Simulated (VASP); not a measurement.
The cell holds one HfO$_{2}$ (fluorite) (111) slab, with vacuum along c, ions free to move until forces fall under 0.03 eV/Å, no reconstruction beyond this cell, dipole correction on.

Here is the system:

```
HfO2
1.0
    3.55966     0.00000     0.00000
   -1.77983     3.08276     0.00000
    0.00000     0.00000    26.49037
O Hf
8 4
Direct
  0.33333   0.66667   0.30717
  0.00000   0.00000   0.41691
  0.66667   0.33333   0.36422
  0.66667   0.33333   0.52795
  0.33333   0.66667   0.47205
  0.33333   0.66667   0.63578
  0.00000   0.00000   0.58309
  0.66667   0.33333   0.69283
  0.00000   0.00000   0.33678
  0.66667   0.33333   0.44465
  0.33333   0.66667   0.55535
  0.00000   0.00000   0.66322
```

Computed with r2SCAN meta-GGA, VASP's PBE PAW potentials (set 64) (plane waves; VASP). Settings: 450 eV cut-off, 7×7×1 Γ-centred mesh, Gaussian smearing of 0.050 eV, potentials O Hf_pv.

Slab and bulk use different k-meshes, so the surface energy is good to a few per cent at best.

Task: Predict its surface energy.

Result: 
* **surface energy**: 1.10 J/m²

The cell is a thin slab with vacuum, built from HfO2 (fluorite, the high-temperature cubic form, which is unstable at 0 K; the monoclinic form is the stable one): (111) face.
